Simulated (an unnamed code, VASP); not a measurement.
## TeWSe: VASP beside the unnamed code

Aim: how closely do two programs agree when they are given the same cell, functional and k mesh? Of the first pair: The structure shown is the start of the unnamed-code relaxation below; VASP solves that cell, so the two are compared at the walk's first step.

Method: plane waves, with VASP 6.6.1 beside it; PBEsol with D3(BJ), in the unnamed code.

## Step 1: Starting point

The cell holds 3 atoms: 1 W, 1 Se and 1 Te. Cell: a = 3.435 Å, b = 3.435 Å, c = 34.200 Å, α = 90.0°, β = 90.0°, γ = 120.0°. Vacuum lies along c.

## Step 2: unnamed code: relaxation, PBEsol with D3(BJ)

The unnamed code runs on its PAW soft_1 files.

The two programs are compared at the cell with which this relaxation starts, whose forces are those of its first step.

Input file input.yaml:

```yaml
crystal:
  lattice:
    - [3.435, 0.0, 0.0]
    - [-1.7175, 2.974797262, 0.0]
    - [0.0, 0.0, 34.2]
  atoms:
    - { symbol: W, position: [0.3333333333, 0.6666666667, 0.5] }
    - { symbol: Se, position: [0.6666666667, 0.3333333333, 0.550877193] }
    - { symbol: Te, position: [0.6666666667, 0.3333333333, 0.449122807] }
  periodic: [true, true, false]
kpoints:
  mp_grid: { grid: [9, 9, 1] }
hamiltonian:
  xc: pbesol
  dispersion: d3bj
  pseudopotentials: { kind: paw, paw: { folder: soft_1 }, xc_functional: pbe }
scf:
  occupations: { method: fermi_dirac, width: 0.02 }
relax:
  f_tol: 0.01
  max_steps: 100
  cell: {}
```

Run with:

```sh
> dft run input.yaml --threads 4 --pin off --max-ram 17510MiB --backend cpu --events-out ev --progress --plain --runs-dir out
```

Numbers of over 12 decimals in the logs are rounded to 6 here.

The program printed:

```text
Engine: dft, aarch64-unknown-linux-gnu
Pseudopotentials: kind: paw
Pseudopotential: W, paw, valence charge 14, recommended cutoff 420 eV (normal), soft_1/W.paw
Pseudopotential: Se, paw, valence charge 16, recommended cutoff 420 eV (normal), soft_1/Se.paw
Pseudopotential: Te, paw, valence charge 16, recommended cutoff 420 eV (normal), soft_1/Te.paw
Functional definition: PBEsol
  exchange = pbesol_x
  correlation = pbesol_c
Crystal: 3 atoms, lattice volume = 349.470 Å³
Basis set: ecut = 420 eV, 6799 PW (Γ), exchange–correlation on 48×48×480 points (8 copies of the dense FFT grid, shifted against one another)
Bands: 28, of which v1, the nominal top of the filled ones, is band 23 counted from 1 (22 counted from 0)
Symmetry: 6 space group operations
Space group: P3m1 (ITA 156), of the structure as read, at distance tolerance 7.0e-5 Å
k-points: 12 of 81 (time reversal used)
Non-local potential: W, projectors of the file, l = 0: 3, l = 1: 2, l = 2: 2, l = 3: 1
Non-local potential: Se, projectors of the file, l = 0: 2, l = 1: 2, l = 2: 3, l = 3: 1
Non-local potential: Te, projectors of the file, l = 0: 2, l = 1: 2, l = 2: 2, l = 3: 1
PAW form: soft (Blöchl's): semilocal exchange-correlation on the pseudo side does not see the compensation charge
PAW frozen core: W, regenerated for the run's functional, and the local potential with it (the file was generated under x = pbe(κ = 0.804, μ = 0.219515), c = pbe(β = 0.066725))
PAW frozen core: Se, regenerated for the run's functional, and the local potential with it (the file was generated under x = pbe(κ = 0.804, μ = 0.219515), c = pbe(β = 0.066725))
PAW frozen core: Te, regenerated for the run's functional, and the local potential with it (the file was generated under x = pbe(κ = 0.804, μ = 0.219515), c = pbe(β = 0.066725))
PAW one-centre angular grid: W, 590 points (default); XC on 64 Gauss nodes
PAW one-centre angular grid: Se, 590 points (default); XC on 64 Gauss nodes
PAW one-centre angular grid: Te, 590 points (default); XC on 64 Gauss nodes
Initial density: superposition of atomic densities (neutral atoms: chi_scale 0, normalization atom)
Initial wavefunctions: pseudopotential atomic-orbital guess
Functional: x = pbesol(κ = 0.804, μ = 0.123457), c = pbesol(β = 0.046)
SCF iter   1: F=—  HF=-22585.365007 eV  |F-HF|=—  |Δ(HF+E_count)|=         —  Δρ=1.37e-2  dr2=1.69e0  ethr=3.10e-3  ⟨swp⟩=19.0  Hψ=2825  notcnv=0
preconditioner: auto → Resta (q_TF=auto, 1.946 Å⁻¹)  ε∞=2.0  [insulator: Δε(μ)=1.134 eV  Ē_g=8.247 eV  σ=0.020 eV  W_gap=1.00  n_scr=20 (ndim 8)  ℏωp=8.4 eV  f_vac=0.775  D(μ)=0.00/eV (n_scr^D=0)  ε∞_Penn≈2.0  vacuum switching on, ρ_ref=4.9e-3 e/Å³]
SCF iter   2: F=—  HF=-22585.149615 eV  |F-HF|=—  |Δ(HF+E_count)|=   2.15e-1  Δρ=9.88e-3  dr2=1.30e0  ethr=3.10e-3  ⟨swp⟩=4.2  Hψ=672  notcnv=0  defer=12
SCF iter   3: F=—  HF=-22585.053017 eV  |F-HF|=—  |Δ(HF+E_count)|=   9.66e-2  Δρ=5.43e-3  dr2=5.90e-1  ethr=2.82e-3  ⟨swp⟩=4.1  Hψ=572  notcnv=0  defer=12
SCF iter   4: F=—  HF=-22585.016223 eV  |F-HF|=—  |Δ(HF+E_count)|=   3.68e-2  Δρ=3.88e-3  dr2=2.05e-1  ethr=1.28e-3  ⟨swp⟩=3.3  Hψ=594  notcnv=0  defer=12
SCF iter   5: F=—  HF=-22584.990801 eV  |F-HF|=—  |Δ(HF+E_count)|=   2.54e-2  Δρ=1.52e-3  dr2=1.04e-2  ethr=4.45e-4  ⟨swp⟩=2.8  Hψ=482  notcnv=0  defer=12
SCF iter   6: F=—  HF=-22584.990598 eV  |F-HF|=—  |Δ(HF+E_count)|=   2.03e-4  Δρ=3.87e-4  dr2=4.00e-4  ethr=2.26e-5  ⟨swp⟩=3.2  Hψ=627  notcnv=0  defer=12
SCF iter   7: F=—  HF=-22584.990749 eV  |F-HF|=—  |Δ(HF+E_count)|=   1.51e-4  Δρ=1.18e-4  dr2=7.57e-5  ethr=8.69e-7  ⟨swp⟩=3.2  Hψ=704  notcnv=0  defer=12
SCF iter   8: F=—  HF=-22584.990715 eV  |F-HF|=—  |Δ(HF+E_count)|=   3.40e-5  Δρ=2.95e-5  dr2=3.61e-6  ethr=1.65e-7  ⟨swp⟩=3.2  Hψ=548  notcnv=0  defer=12
SCF iter   9: F=—  HF=-22584.990717 eV  |F-HF|=—  |Δ(HF+E_count)|=   2.17e-6  Δρ=6.08e-6  dr2=4.17e-7  ethr=7.86e-9  ⟨swp⟩=4.4  Hψ=740  notcnv=0  defer=12
SCF iter  10: F=-22584.990718 eV  HF=-22584.990718 eV  |F-HF|=2.30e-8  |Δ(HF+E_count)|=   1.25e-7  Δρ=1.82e-6  dr2=2.12e-8  ethr=2.17e-10  ⟨swp⟩=7.9  Hψ=1580  notcnv=0
SCF 1 converged in 10 iterations: F = -22584.990718 eV  dr2 = 2.12e-8
  greatest PAW one-centre occupation: 1.000 electrons in one spin orbital (limit 2), on the Se atom at site 1 (counted from 0), in its partial waves of l = 2
relax step   1: F+E_penalty+E_count = -22584.99071756 eV  Δ(F+E_penalty+E_count) = +0.000e0 eV  max|allowed force component| = 3.110e0 eV/Å  Δτ_max = 0.0000 Å  P = -3.190 N/m  Ω = 349.470 Å³  fix = [c, alpha, beta]  reactions: c -0.000 N/m  (10 SCF iters, dr2 threshold 1.00e-7 eV, accepted)
[...]
relax step   3: F+E_penalty+E_count = -22585.22977576 eV  Δ(F+E_penalty+E_count) = -2.391e-1 eV  max|allowed force component| = 5.343e-1 eV/Å  Δτ_max = 0.0854 Å  P = -1.530 N/m  Ω = 333.105 Å³  energy of the carried Pulay correction = +8.120e-4 eV  fix = [c, alpha, beta]  reactions: c -0.000 N/m  (14 SCF iters, accepted)
[...]
relax step   4: F+E_penalty+E_count = -22585.24618675 eV  Δ(F+E_penalty+E_count) = -1.641e-2 eV  max|allowed force component| = 2.464e-1 eV/Å  Δτ_max = 0.0394 Å  P = +0.072 N/m  Ω = 331.989 Å³  energy of the carried Pulay correction = +8.688e-4 eV  fix = [c, alpha, beta]  reactions: c +0.000 N/m  (7 SCF iters, dr2 threshold 3.00e-7 eV, accepted)
[...]
relax step   5: F+E_penalty+E_count = -22585.24797751 eV  Δ(F+E_penalty+E_count) = -1.791e-3 eV  max|allowed force component| = 9.900e-3 eV/Å  Δτ_max = 0.0109 Å  P = +0.026 N/m  Ω = 331.116 Å³  energy of the carried Pulay correction = +9.133e-4 eV  fix = [c, alpha, beta]  reactions: c +0.000 N/m  (7 SCF iters, dr2 threshold 3.00e-7 eV, accepted)
[...]
relax step   6: F+E_penalty+E_count = -22585.24708319 eV  Δ(F+E_penalty+E_count) = +8.943e-4 eV  max|allowed force component| = 9.882e-3 eV/Å  Δτ_max = 0.0000 Å  P = +0.024 N/m  Ω = 331.116 Å³  fix = [c, alpha, beta]  reactions: c +0.000 N/m  stress off target by 2.40e-2 N/m on what of the cell is left free  SCF on the basis re-selected at this cell (its energy is not comparable with the rows above)  (8 SCF iters)
basis re-selected at this cell: Δ(F+E_penalty+E_count) = +8.943e-4 eV, ΔP = -0.002 N/m vs the last step (what re-selecting the basis moved, of the pressure what is left beyond the Pulay correction that the steps carried, after the strain that the cell walked since its last selection, with what the two solves' SCF thresholds leave and, on support functions, any second-order correction that the steps lacked; it is no m [...]
SCF converged after 8 iterations
Free energy (F): -22585.247083 eV
Harris-Foulkes:  -22585.247083 eV  (|F-HF|=3.27e-11)
Internal energy: -22585.247083 eV  (E = F + TS)
E sigma→0 (E₀):  -22585.247083 eV
Fermi energy:    -4.211911 eV
--- Per-component energies (eV) ---
  E_band       = -1532.310126
  E_kinetic    = 708.858727
  E_local      = -138502.640578  (includes V_loc(G=0)·N_el)
  E_nonlocal   = -305.757046
  E_hartree    = 68871.901024
  E_xc         = -473.089497
  E_vxc        = -424.854074  (∫ρ·V_xc dr)
  E_paw        = -15132.307535  (= ΣΔE_a)
  E_vpaw       = -751.718861  (= ΣTr[D̂ρ^β])
  E_aug_tail   = -0.000134  (compensation charges beyond the density's cutoff)
  E_ewald      = 62247.163851
  E_disp       = -0.981017  (pairwise vdW)
  E_core_change = 1.605121  (= ΣΔE_core)
  E_smearing   = -0.000000  (= −TS)
  E_closure    = -0.000000  (closes the sum)
  Σ components = -22585.247083   (vs F -22585.247083, Δ=0.00e0)
--- Forces (eV/Å), atoms counted from 1 ---
  atom   1  W      0.00000000     0.00000000     0.00988249
  atom   2  Se     0.00000000    -0.00000000    -0.00940789
  atom   3  Te     0.00000000    -0.00000000    -0.00047400
  max |Σ_I F_I| component: 5.99e-7 eV/Å
--- 2D stress c σ (N/m, compression-positive) ---
        0.024050       0.000000       0.000000
       -0.000000       0.024050       0.000000
        0.000000       0.000000       0.000000
  P = ½ c Tr σ = 0.0240 N/m
--- Relaxed structure (5 steps of the walk, 4 accepted, 1 SCFs on fresh bases) ---
  F+E_penalty+E_count = -22585.24708319 eV   max|allowed force component| = 9.882e-3 eV/Å   (the final SCF, on the basis selected at the relaxed cell)
  cell:  # Å, volume = 331.1157 Å³
    - [3.343579, 0.0, 0]
    - [-1.671789, 2.895624, 0]
    - [0, 0, 34.2]
  atoms:
    - { symbol: W, position: [0.333333, 0.666667, 0.502436] }
    - { symbol: Se, position: [0.666667, 0.333333, 0.550087] }
    - { symbol: Te, position: [0.666667, 0.333333, 0.447476] }
```

Run time: 20 s. Hardware: 4 threads of Arm Neoverse V1, shared host; peak memory 0.67 GiB.

Reading the cycles: dr2 is the Hartree energy of the density residual (eV), the measure of convergence; HF is the Harris–Foulkes estimate of the energy, which meets the free energy F at convergence.

## Step 3: VASP: single point, PBEsol with D3(BJ), start cell, pair 1

The same cell, functional, mesh and smearing now go to VASP, with its own data sets.

Lines of VASP's logs that name or quote its potential files are left out.

Input file INCAR:

```
SYSTEM = TeWSe
PREC = Accurate
ENCUT = 520
EDIFF = 1E-06
NELM = 120
ISMEAR = -1
SIGMA = 0.02
LREAL = .FALSE.
ALGO = Normal
GGA = PS
IVDW = 12
NBANDS = 15
LASPH = .TRUE.
LORBIT = 11
LWAVE = .FALSE.
LCHARG = .FALSE.
ISIF = 2
LDIPOL = .TRUE.
IDIPOL = 3
DIPOL = 0.5 0.5 0.5
LVHAR = .TRUE.
GGA_COMPAT = .FALSE.
EFERMI = MIDGAP
NELMDL = -8
KPAR = 2
```

Input file POSCAR:

```
TeWSe
1.0
    3.4350000000      0.0000000000      0.0000000000
   -1.7175000000      2.9747970000      0.0000000000
    0.0000000000      0.0000000000     34.2000000000
W Se Te
1 1 1
Direct
    0.3333333333      0.6666666667      0.5000000000
    0.6666666667      0.3333333333      0.5508771930
    0.6666666667      0.3333333333      0.4491228070
```

Input file KPOINTS:

```
Automatic mesh
0
Gamma
9 9 1
0 0 0
```

Potentials, in the order of the species: W, Se and Te (PBE family, release 64).

Run with:

```sh
> mpirun -np 2 vasp_std
```

The program printed:

```text
[banner, memory and clock lines left out]
running    2 mpi-ranks, on    1 nodes
 distrk:  each k-point on    1 cores,    2 groups
 distr:  one band on    1 cores,    1 groups

 POSCAR found type information on POSCAR W SeTe
 POSCAR found :  3 types and       3 ions
|                                                                             |
|               ----> ADVICE to this user running VASP <----                  |
|                                                                             |
|     You enforced a specific xc type in the INCAR file but a different       |
|     [... a line on the potential file left out ...]
|     I HOPE YOU KNOW WHAT YOU ARE DOING!                                     |
|                                                                             |

 LDA part: xc-table for (Slater+PW92), standard interpolation
 POSCAR, INCAR and KPOINTS ok, starting setup
 FFT: planning ... GRIDC
 FFT: planning ... GRID_SOFT
 FFT: planning ... GRID
 WAVECAR not read
 entering main loop
       N       E                     dE             d eps       ncg     rms          rms(c)
DAV:   1     0.128850085113E+03    0.12885E+03   -0.52589E+03   360   0.814E+02
DAV:   2    -0.642087625948E+01   -0.13527E+03   -0.12554E+03   644   0.137E+02
DAV:   3    -0.224330118547E+02   -0.16012E+02   -0.15860E+02   521   0.614E+01
DAV:   4    -0.228308402557E+02   -0.39783E+00   -0.39486E+00   459   0.128E+01
DAV:   5    -0.228410317874E+02   -0.10192E-01   -0.10189E-01   536   0.198E+00
DAV:   6    -0.228412268188E+02   -0.19503E-03   -0.19503E-03   503   0.237E-01
DAV:   7    -0.228412286034E+02   -0.17846E-05   -0.17846E-05   579   0.230E-02
DAV:   8    -0.228412286276E+02   -0.24173E-07   -0.24136E-07   392   0.253E-03    0.206E+01
DAV:   9    -0.221410705393E+02    0.70016E+00   -0.20246E+00   546   0.997E+00    0.884E+00
DAV:  10    -0.220432631280E+02    0.97807E-01   -0.15433E+00   458   0.880E+00    0.483E+00
DAV:  11    -0.218930265485E+02    0.15024E+00   -0.22864E-01   451   0.417E+00    0.833E-01
DAV:  12    -0.218925451783E+02    0.48137E-03   -0.57593E-02   493   0.146E+00    0.350E-01
DAV:  13    -0.218916530476E+02    0.89213E-03   -0.29031E-03   479   0.419E-01    0.249E-01
DAV:  14    -0.218911354177E+02    0.51763E-03   -0.11901E-03   451   0.213E-01    0.129E-01
[...]
DAV:  21    -0.218916107178E+02   -0.70312E-04   -0.25325E-06   385   0.812E-03    0.510E-03
DAV:  22    -0.218916272172E+02   -0.16499E-04   -0.45452E-07   412   0.324E-03    0.357E-03
DAV:  23    -0.218916430926E+02   -0.15875E-04   -0.46662E-07   337   0.265E-03    0.321E-03
DAV:  24    -0.218916493620E+02   -0.62694E-05   -0.14632E-07   362   0.146E-03    0.201E-03
DAV:  25    -0.218916525964E+02   -0.32343E-05   -0.56599E-08   341   0.951E-04    0.830E-04
DAV:  26    -0.218916538336E+02   -0.12372E-05   -0.18983E-08   362   0.500E-04    0.365E-04
DAV:  27    -0.218916548753E+02   -0.10418E-05   -0.24409E-08   348   0.660E-04    0.304E-04
DAV:  28    -0.218916551890E+02   -0.31369E-06   -0.62560E-09   320   0.393E-04
   1 F= -.22822354E+02 E0= -.22822354E+02  d E =-.827885E-15
```

OUTCAR, selected parts (step 3):

```text
ion  position               nearest neighbor table
   1  0.333  0.667  0.500-   2 2.64   3 2.64   2 2.64   3 2.64   2 2.64   3 2.64
   2  0.667  0.333  0.551-   1 2.64   1 2.64   1 2.64
   3  0.667  0.333  0.449-   1 2.64   1 2.64   1 2.64

  LATTYP: Found a hexagonal cell.
 ALAT       =     3.4350000000
 C/A-ratio  =     9.9563318777

 Subroutine GETGRP returns: Found  6 space group operations
 (whereof  6 operations were pure point group operations)

The static configuration has the point symmetry C_3v.

 Found     12 irreducible k-points:

   k-points           NKPTS =     12   k-points in BZ     NKDIM =     12   number of bands    NBANDS=     15

   dimension x,y,z NGX =    28 NGY =   28 NGZ =  256
   dimension x,y,z NGXF=    56 NGYF=   56 NGZF=  512

   ENCUT  =  520.0 eV  38.22 Ry    6.18 a.u.   6.39  6.39 63.59*2*pi/ulx,y,z

   NELECT =      18.0000    total number of electrons

 k-points in reciprocal lattice and weights: Automatic mesh
   0.00000000  0.00000000  0.00000000       0.012
   0.11111111 -0.00000000  0.00000000       0.074
   0.22222222  0.00000000  0.00000000       0.074
   0.33333333  0.00000000  0.00000000       0.074
   0.44444444  0.00000000  0.00000000       0.074
   0.11111111  0.11111111  0.00000000       0.074
   0.22222222  0.11111111  0.00000000       0.148
   0.33333333  0.11111111  0.00000000       0.148
   0.44444444  0.11111111  0.00000000       0.074
   0.22222222  0.22222222  0.00000000       0.074
   0.33333333  0.22222222  0.00000000       0.148
   0.33333333  0.33333333  0.00000000       0.025

 dipolmoment           0.000000      0.000000      0.023075 electrons x Angstroem

 average (electrostatic) potential at core
       1 -48.2097       2 -60.8361       3 -96.8085

 E-fermi :  -2.2451

 k-point     1 :       0.0000    0.0000    0.0000
  band No.  band energies     occupation
    ...
      5      -4.9427      2.00000
      6      -4.8728      2.00000
      7      -3.9083      2.00000
      8      -3.9083      2.00000
      9      -3.3036      2.00000
     10      -0.4104      0.00000
     11      -0.4104      0.00000
     12       1.0349      0.00000
     13       1.0349      0.00000
     14       1.2337      0.00000
    ...

 k-point     2 :       0.1111   -0.0000    0.0000
  band No.  band energies     occupation
    ...
      5      -5.1870      2.00000
      6      -4.7880      2.00000
      7      -4.1707      2.00000
      8      -3.8893      2.00000
      9      -3.3542      2.00000
     10      -0.8389      0.00000
     11      -0.3859      0.00000
     12       0.2226      0.00000
     13       0.9501      0.00000
     14       1.6244      0.00000
    ...

 k-point     3 :       0.2222    0.0000    0.0000
  band No.  band energies     occupation
    ...
      5      -5.9409      2.00000
      6      -4.7466      2.00000
      7      -4.3465      2.00000
      8      -4.2243      2.00000
      9      -3.6617      2.00000
     10      -1.1379      0.00000
     11      -0.6079      0.00000
     12      -0.3139      0.00000
     13       1.0445      0.00000
     14       2.1786      0.00000
    ...

 Edisp (eV)   -0.93070

  Total      -2.18056    -2.18056    -0.78071    -0.00000     0.00000     0.00000
  in kB      -9.99696    -9.99695    -3.57923    -0.00000     0.00000     0.00000
  external pressure =       -7.86 kB  Pullay stress =        0.00 kB

  energy-cutoff  :      520.00
  volume of cell :      349.47
      direct lattice vectors                 reciprocal lattice vectors
     3.435000000  0.000000000  0.000000000     0.291120815  0.168078696  0.000000000
    -1.717500000  2.974797000  0.000000000     0.000000000  0.336157392  0.000000000
     0.000000000  0.000000000 34.200000000     0.000000000  0.000000000  0.029239766

 POSITION                                       TOTAL-FORCE (eV/Angst)
 -----------------------------------------------------------------------------------
     -0.00000      1.98320     17.10000         0.000000     -0.000000      3.092507
      1.71750      0.99160     18.84000        -0.000000     -0.000000     -1.767541
      1.71750      0.99160     15.36000         0.000000      0.000000     -1.324965
 -----------------------------------------------------------------------------------
    total drift:                               -0.000000     -0.000001      0.000323

  FREE ENERGIE OF THE ION-ELECTRON SYSTEM (eV)
  ---------------------------------------------------
  free  energy   TOTEN  =       -22.8223537183 eV

  energy  without entropy=      -22.8223537183  energy(sigma->0) =      -22.82235372

 vacuum level on the upper side and lower side of the slab         2.348         1.939

 total charge
# of ion       s       p       d       tot
------------------------------------------
    1        0.516   0.554   4.167   5.237
    2        1.477   2.273   0.049   3.799
    3        1.380   2.051   0.084   3.515
--------------------------------------------------
tot          3.373   4.878   4.301  12.551

[... 3 further parts left out ...]
```

This run has no spin polarisation, so a moment on W, if there is one, isn't seen.

## Step 4: Side by side

Known differences besides the potentials themselves: the unnamed code cuts the interaction across the vacuum, VASP repeats the sheet with a dipole correction (LDIPOL); the data sets hold 46 valence electrons in the unnamed code (on its PAW soft_1 files) and 18 in VASP; the cutoff is 420 eV in the unnamed code and 520 eV in VASP; the unnamed code makes its cores anew for this functional, VASP keeps those of its PBE data sets. Total energies have different zeros and are not compared.

Forces (eV/Å; atoms numbered as in POSCAR):

```
atom       unnamed x, y, z          VASP x, y, z
  W1   0.000, 0.000, 3.110   0.000, 0.000, 3.093
 Se2  0.000, 0.000, -1.735  0.000, 0.000, -1.768
 Te3  0.000, 0.000, -1.375  0.000, 0.000, -1.325
```

The forces differ by 21 meV/Å r.m.s., which is 1.6 % of the r.m.s. force of 1.267 eV/Å (both taken over all components). Where the cell holds vacuum, a pressure given here is an average over it and none of the material.

## Step 5: unnamed code: relaxation, PBEsol with D3(BJ)

This run makes the geometry at which the two programs are then compared.

The structure compared here is the end of the unnamed-code relaxation.

This is the run of step 2 again, met here at its other cell.

[end of part 1 of 2]

[Lines on the potential files, build, host, timing and source positions are cut from VASP's logs without a mark.]

[Logs are printed without paths, hosts, clocks, repeated set-up lines and the standing remarks that a program may print on its own settings, such as how far it seeks lower states.]

[Hosts, paths, dates, database ids (printed as entryN), source tags and the programs' standing remarks are cut or masked in the printed files.]

[VASP runs that did not converge can be left out without a line of their own.]
